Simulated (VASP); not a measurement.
VASP runs on Sn (diamond) share one base input (PBE GGA, plane waves, VASP's PBE PAW potentials (set 64)) and change the settings named in each case.

### INCAR
```
SYSTEM = Sn
PREC = Accurate
ENCUT = 400
EDIFF = 1E-6
NELM = 100
ALGO = Normal
LREAL = .FALSE.
LASPH = .TRUE.
ISMEAR = 0
SIGMA = 0.05
GGA = PE
LMAXMIX = 4
LWAVE = .FALSE.
LCHARG = .FALSE.
ISIF = 2
```

**POSCAR**
```
Sn
1
    0.0000000000     3.3093900000     3.3093900000
    3.3093900000     0.0000000000     3.3093900000
    3.3093900000     3.3093900000     0.0000000000
Sn
2
Direct
  0.0000000000   0.0000000000   0.0000000000
  0.2500000000   0.2500000000   0.2500000000
```

KPOINTS:
```
Regular mesh
0
gamma
6 6 6
```

POTCAR, in this order: Sn_d (PBE.64 set). Program: vasp_std.

```csv
change,E(σ→0) (eV/atom),pressure (GPa),−TS (eV),irreducible k-points
base run,-3.8288,0.59,-0.0005,16
KPOINTS 2×2×2 Γ-centred mesh,-2.8566,8.47,-0.0141,3
KPOINTS 4×4×4 Γ-centred mesh,-3.7556,1.12,-0.0018,8
KPOINTS 8×8×8 Γ-centred mesh,-3.8409,0.53,-0.0004,29
KPOINTS 9×9×9 Γ-centred mesh,-3.8429,0.54,-0.0007,35
KPOINTS 10×10×10 Γ-centred mesh,-3.8440,0.55,-0.0007,47
KPOINTS 11×11×11 Γ-centred mesh,-3.8447,0.55,-0.0006,56
```
 Unless said otherwise, spin-orbit coupling is left out, though it shifts the bands of the heavy elements here.

Left out are runs that ran out of time, are held back, or changed the cell or the kind of run, fixed moments of cells without a moment, rows past the twelfth, gaps on odd meshes, pressures of charged cells and columns that move by less than the noise.

The compound is Sn in the diamond structure, grey tin, stable below 13 °C. The cell was not relaxed at this level.
